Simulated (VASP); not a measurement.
Output of a VASP run:

**OUTCAR**
```
 ion  position               nearest neighbor table
   1  0.000  0.000  0.334-   7 2.36   7 2.36   8 2.36   8 2.36   3 3.33   2 3.33   2 3.33   2 3.33
                             2 3.33
   2  0.500  0.500  0.400-   8 2.36  10 2.36   8 2.36  10 2.36   7 2.36   7 2.36   3 3.33   3 3.33
                             1 3.33   3 3.33   1 3.33   1 3.33   1 3.33   3 3.33   4 3.33
   3  0.000  0.000  0.467-   7 2.36   7 2.36  10 2.36  10 2.36   9 2.36   9 2.36   1 3.33   2 3.33
                             2 3.33   2 3.33   2 3.33   5 3.33   4 3.33   4 3.33   4 3.33   4 3.33
   4  0.500  0.500  0.533-  12 2.36  12 2.36   9 2.36   9 2.36  10 2.36  10 2.36   6 3.33   5 3.33
                             5 3.33   5 3.33   5 3.33   2 3.33   3 3.33   3 3.33   3 3.33   3 3.33
   5  0.000  0.000  0.600-   9 2.36  11 2.36   9 2.36  11 2.36  12 2.36  12 2.36   6 3.33   6 3.33
                             4 3.33   6 3.33   4 3.33   4 3.33   4 3.33   6 3.33   3 3.33
   6  0.500  0.500  0.666-  12 2.36  12 2.36  11 2.36  11 2.36   4 3.33   5 3.33   5 3.33   5 3.33
                             5 3.33
   7  0.500  0.000  0.400-   1 2.36   3 2.36   1 2.36   3 2.36   2 2.36   2 2.36
   8  0.000  0.500  0.334-   2 2.36   2 2.36   1 2.36   1 2.36
   9  0.500  0.000  0.533-   5 2.36   5 2.36   4 2.36   4 2.36   3 2.36   3 2.36
  10  0.000  0.500  0.467-   2 2.36   2 2.36   3 2.36   3 2.36   4 2.36   4 2.36
  11  0.500  0.000  0.666-   5 2.36   5 2.36   6 2.36   6 2.36
  12  0.000  0.500  0.600-   4 2.36   6 2.36   4 2.36   6 2.36   5 2.36   5 2.36
  LATTYP: Found a simple orthorhombic cell.
 ALAT       =     3.3310883549
 B/A-ratio  =     1.4142135077
 C/A-ratio  =     7.5134473650
 Subroutine PRICEL returns:
 Original cell was already a primitive cell.
 Subroutine GETGRP returns: Found  8 space group operations
The static configuration has the point symmetry C_2v.
 The point group associated with its full space group is D_2h.
The dynamic configuration has the point symmetry C_2v.
 Subroutine INISYM returns: Found  8 space group operations
 Subroutine IBZKPT returns following result:
 Found     20 irreducible k-points:

 Following reciprocal coordinates:
            Coordinates               Weight
  0.000000  0.000000  0.000000      1.000000
  0.125000  0.000000  0.000000      2.000000
  0.250000  0.000000  0.000000      2.000000
  0.375000  0.000000  0.000000      2.000000
  0.500000  0.000000  0.000000      1.000000
  0.000000  0.166667  0.000000      2.000000
  0.125000  0.166667  0.000000      4.000000
  0.250000  0.166667  0.000000      4.000000
  0.375000  0.166667  0.000000      4.000000
  0.500000  0.166667  0.000000      2.000000
  0.000000  0.333333  0.000000      2.000000
  0.125000  0.333333  0.000000      4.000000
  0.250000  0.333333  0.000000      4.000000
  0.375000  0.333333  0.000000      4.000000
  0.500000  0.333333  0.000000      2.000000
  0.000000  0.500000  0.000000      1.000000
  0.125000  0.500000  0.000000      2.000000
  0.250000  0.500000  0.000000      2.000000
  0.375000  0.500000  0.000000      2.000000
  0.500000  0.500000  0.000000      1.000000
   k-points           NKPTS =     20   k-points in BZ     NKDIM =     20   number of bands    NBANDS=     57
   number of dos      NEDOS =    301   number of ions     NIONS =     12
   total plane-waves  NPLWV =  60480
   dimension x,y,z NGX =    18 NGY =   24 NGZ =  140
   dimension x,y,z NGXF=    36 NGYF=   48 NGZF=  280
   ions per type =               6   6
   PREC   = normal    normal or accurate (medium, high low for compatibility)
   ISTART =      0    job   : 0-new  1-cont  2-samecut
   ICHARG =      2    charge: 1-file 2-atom 10-const
   ISPIN  =      1    spin polarized calculation?
   LNONCOLLINEAR =      F non collinear calculations
   LSORBIT =      F    spin-orbit coupling
   INIWAV =      1    electr: 0-lowe 1-rand  2-diag
   ENCUT  =  450.0 eV  33.07 Ry    5.75 a.u.   5.76  8.15 43.29*2*pi/ulx,y,z
   NELM   =    100;   NELMIN=  4; NELMDL= -5     # of ELM steps
   EDIFF  = 0.1E-04   stopping-criterion for ELM
   LREAL  =      F    real-space projection
   NLSPLINE    = F    spline interpolate recip. space projectors
   LMAXMIX     =    4 max onsite mixed and CHGCAR
   VOSKOWN=      0    Vosko Wilk Nusair interpolation
   EDIFFG = -.3E-01   stopping-criterion for IOM
   NSW    =     50    number of steps for IOM
   NBLOCK =      1;   KBLOCK =     50    inner block; outer block
   IBRION =      2    ionic relax: 0-MD 1-quasi-New 2-CG
   NFREE  =      1    steps in history (QN), initial steepest desc. (CG)
...
```

### OSZICAR
```
...
DAV:   1    -0.110486350876E+03   -0.14963E-02   -0.84198E-01  2282   0.404E+00    0.224E-01
DAV:   2    -0.110486695389E+03   -0.34451E-03   -0.14045E-02  2935   0.481E-01    0.128E-01
DAV:   3    -0.110486509831E+03    0.18556E-03   -0.14981E-03  3246   0.134E-01    0.782E-02
DAV:   4    -0.110486455527E+03    0.54304E-04   -0.40279E-04  2552   0.722E-02    0.215E-02
DAV:   5    -0.110486454532E+03    0.99525E-06   -0.72941E-05  2327   0.408E-02
   8 F= -.11048645E+03 E0= -.11048592E+03  d E =-.173381E-01
       N       E                     dE             d eps       ncg     rms          rms(c)
DAV:   1    -0.110487190017E+03   -0.73449E-03   -0.30021E+00  2282   0.851E+00    0.294E-01
DAV:   2    -0.110491615069E+03   -0.44251E-02   -0.53035E-02  2636   0.114E+00    0.169E-01
DAV:   3    -0.110491760057E+03   -0.14499E-03   -0.26480E-03  3518   0.180E-01    0.938E-02
DAV:   4    -0.110491772293E+03   -0.12236E-04   -0.35374E-04  2823   0.817E-02    0.427E-02
DAV:   5    -0.110491758217E+03    0.14075E-04   -0.19255E-04  2477   0.659E-02    0.124E-02
DAV:   6    -0.110491753059E+03    0.51583E-05   -0.35520E-05  2294   0.298E-02
   9 F= -.11049175E+03 E0= -.11049119E+03  d E =-.529853E-02
       N       E                     dE             d eps       ncg     rms          rms(c)
DAV:   1    -0.110491736649E+03    0.21568E-04   -0.18017E-01  2284   0.209E+00    0.718E-02
DAV:   2    -0.110491999098E+03   -0.26245E-03   -0.31511E-03  2647   0.279E-01    0.413E-02
DAV:   3    -0.110492007045E+03   -0.79463E-05   -0.14898E-04  2894   0.428E-02    0.230E-02
DAV:   4    -0.110492008253E+03   -0.12082E-05   -0.16201E-05  1717   0.195E-02
  10 F= -.11049201E+03 E0= -.11049144E+03  d E =-.555372E-02
       N       E                     dE             d eps       ncg     rms          rms(c)
DAV:   1    -0.110492819891E+03   -0.81285E-03   -0.36378E-01  2280   0.324E+00    0.140E-01
DAV:   2    -0.110493194050E+03   -0.37416E-03   -0.57139E-03  2577   0.417E-01    0.605E-02
DAV:   3    -0.110493189486E+03    0.45632E-05   -0.28610E-04  3335   0.642E-02    0.279E-02
DAV:   4    -0.110493190378E+03   -0.89197E-06   -0.38541E-05  2218   0.271E-02
  11 F= -.11049319E+03 E0= -.11049265E+03  d E =-.118213E-02
       N       E                     dE             d eps       ncg     rms          rms(c)
DAV:   1    -0.110492950205E+03    0.23928E-03   -0.93562E-01  2280   0.520E+00    0.224E-01
DAV:   2    -0.110493931071E+03   -0.98087E-03   -0.14732E-02  2565   0.670E-01    0.979E-02
DAV:   3    -0.110493918114E+03    0.12956E-04   -0.73702E-04  3423   0.103E-01    0.456E-02
DAV:   4    -0.110493918604E+03   -0.48967E-06   -0.10591E-04  2446   0.445E-02    0.198E-02
DAV:   5    -0.110493916584E+03    0.20194E-05   -0.34001E-05  2099   0.286E-02
  12 F= -.11049392E+03 E0= -.11049341E+03  d E =-.190833E-02
       N       E                     dE             d eps       ncg     rms          rms(c)
DAV:   1    -0.110493520969E+03    0.39763E-03   -0.49144E-01  2280   0.357E+00    0.132E-01
DAV:   2    -0.110494426344E+03   -0.90537E-03   -0.10402E-02  2645   0.510E-01    0.923E-02
DAV:   3    -0.110494399348E+03    0.26995E-04   -0.50675E-04  3276   0.908E-02    0.523E-02
DAV:   4    -0.110494401638E+03   -0.22891E-05   -0.11198E-04  2815   0.495E-02    0.275E-02
DAV:   5    -0.110494398542E+03    0.30959E-05   -0.36658E-05  2183   0.331E-02
  13 F= -.11049440E+03 E0= -.11049390E+03  d E =-.481957E-03
```

File OUTCAR:
```
------------------------ aborting loop because EDIFF is reached ----------------------------------------
  FORCE on cell =-STRESS in cart. coord.  units (eV):
  Direction    XX          YY          ZZ          XY          YZ          ZX
  --------------------------------------------------------------------------------------
  Total        6.9263176     -8.2582457     -0.2417989      0.0000000      0.0000000      0.0000000
  in kB       28.2553244    -33.6888119     -0.9863981      0.0000000      0.0000000      0.0000000
  external PRESSURE =      -2.1399619 kB  Pullay stress =       0.0000000 kB
  volume of cell :      392.75
      direct lattice vectors                 reciprocal lattice vectors
     3.331088355  0.000000000  0.000000000     0.300202184  0.000000000  0.000000000
     0.000000000  4.710870147  0.000000000     0.000000000  0.212275008  0.000000000
     0.000000000  0.000000000 25.027957023     0.000000000  0.000000000  0.039955319
 POSITION                                       TOTAL-FORCE (eV/Angst)
 -----------------------------------------------------------------------------------
      0.00000      0.00000      8.49643         0.000000      0.000000     -0.006647
      1.66554      2.35544      9.96578         0.000000      0.000000      0.006201
      0.00000      0.00000     11.73747         0.000000      0.000000      0.005561
      1.66554      2.35544     13.29048         0.000000      0.000000     -0.005561
      0.00000      0.00000     15.06217         0.000000      0.000000     -0.006201
      1.66554      2.35544     16.53153         0.000000      0.000000      0.006647
      1.66554      0.00000      9.92018         0.000000      0.000000      0.001639
      0.00000      2.35544      8.46797         0.000000      0.000000     -0.000998
      1.66554      0.00000     13.29871         0.000000      0.000000     -0.017000
      0.00000      2.35544     11.72925         0.000000      0.000000      0.017000
      1.66554      0.00000     16.55998         0.000000      0.000000      0.000998
      0.00000      2.35544     15.10777         0.000000      0.000000     -0.001639
 -----------------------------------------------------------------------------------
    total drift:                                0.000000      0.000000      0.000000
  FREE ENERGIE OF THE ION-ELECTRON SYSTEM (eV)
  ---------------------------------------------------
  free  energy   TOTEN  =      -110.4943985417 eV

  energy  without entropy=     -110.4928962615  energy(sigma->0) =     -110.49389778

 reached required accuracy - stopping structural energy minimisation
```
(Selected blocks of OUTCAR.)

POSCAR:
```
ZrC(110) slab
1
    3.3310883549    -0.0000000000    -0.0000000000
   -0.0000000000     4.7108701469     0.0000000000
    0.0000000000     0.0000000000    25.0279570228
Zr C
6 6
Direct
  0.0000000000   0.0000000000   0.3336320000
  0.5000000000   0.5000000000   0.4001790000
  0.0000000000   0.0000000000   0.4667260000
  0.5000000000   0.5000000000   0.5332740000
  0.0000000000   0.0000000000   0.5998210000
  0.5000000000   0.5000000000   0.6663680000
  0.5000000000   0.0000000000   0.4001790000
  0.0000000000   0.5000000000   0.3336320000
  0.5000000000   0.0000000000   0.5332740000
  0.0000000000   0.5000000000   0.4667260000
  0.5000000000   0.0000000000   0.6663680000
  0.0000000000   0.5000000000   0.5998210000
```

### Question
Reconstruct the remaining input files.

### Answer
One answer among several that fit: the input of the run itself, PBE GGA, plane waves, VASP's PBE PAW potentials (set 64).

**KPOINTS**
```
Automatic mesh
0
Gamma
8 6 1
0 0 0
```

### INCAR
```
ALGO=Normal
DIPOL=0.5 0.5 0.5
EDIFF=1E-5
EDIFFG=-0.03
ENCUT=450
GGA=PE
IBRION=2
IDIPOL=3
ISIF=2
ISMEAR=1
LASPH=T
LCHARG=F
LDIPOL=T
LMAXMIX=4
LREAL=F
LWAVE=T
NELM=100
NELMIN=4
NSW=50
PREC=Normal
SIGMA=0.1
SYSTEM=ZrC(110) slab
```

POTCAR, in this order: Zr_sv C (PBE.64 set). Program: vasp_std.

At this cut-off the stress carries a Pulay error, which pulls relaxed volumes low.

The cell is a thin slab with vacuum, built from ZrC (rock salt): (110) face.
